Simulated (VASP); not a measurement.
VASP runs on Mg (hcp) share one base input (PBE GGA, plane waves, VASP's PBE PAW potentials (set 64)) and change the settings named in each case.

INCAR:
```
# general
SYSTEM = Mg
PREC   = Accurate
ENCUT  = 400
LREAL  = .False.   # projection in real space or not
LASPH  = .True.   # aspherical one-centre terms

# electronic loop
EDIFF  = 1E-6   # SCF stop (eV)
NELM   = 100   # most electronic steps
ALGO   = Normal   # blocked Davidson

# smearing
ISMEAR = 1
SIGMA  = 0.1

# functional
GGA    = PE

# ions
ISIF   = 2

# output
LWAVE  = .False.
LCHARG = .False.
```

### POSCAR
```
Mg
3.1346220
  0.5077272475  -0.8615179119   0.0000000000
  0.5077272475   0.8615179119   0.0000000000
  0.0000000000   0.0000000000   1.6336314235
Mg
2
Cart
  0.5077272475   0.2871732116   0.4084078559
  0.5332994380  -0.2871732116   1.2252235676
```

**KPOINTS**
```
kpoints
0
G
12 12 7
```

POTCAR, in this order: Mg (PBE.64 set). Program: vasp_std.

```json
[
 {"change": "base run", "E(σ→0) (eV/atom)": "-1.5009", "−TS (eV)": "0.0003", "irreducible k-points": "296"},
 {"change": "KGAMMA = .TRUE., KSPACING = 0.4, KPOINTS file removed", "E(σ→0) (eV/atom)": "-1.4683", "−TS (eV)": "-0.0001", "irreducible k-points": "60"},
 {"change": "KGAMMA = .FALSE., KSPACING = 0.16, KPOINTS file removed", "E(σ→0) (eV/atom)": "-1.5009", "−TS (eV)": "0.0000", "irreducible k-points": "452"},
 {"change": "KGAMMA = .TRUE., KSPACING = 0.35, KPOINTS file removed", "E(σ→0) (eV/atom)": "-1.5102", "−TS (eV)": "-0.0004", "irreducible k-points": "75"},
 {"change": "KGAMMA = .TRUE., KSPACING = 0.25, KPOINTS file removed", "E(σ→0) (eV/atom)": "-1.4960", "−TS (eV)": "0.0002", "irreducible k-points": "156"},
 {"change": "KGAMMA = .TRUE., KSPACING = 0.6, KPOINTS file removed", "E(σ→0) (eV/atom)": "-1.5536", "−TS (eV)": "-0.0015", "irreducible k-points": "20"}
]
```

Left out are runs that ran out of time, are held back, or changed the cell or the kind of run, fixed moments of cells without a moment, rows past the twelfth, gaps on odd meshes, pressures of charged cells and columns that move by less than the noise.

The compound is Mg in the hcp structure. The cell was not relaxed at this level, it is distorted from the ideal structure.
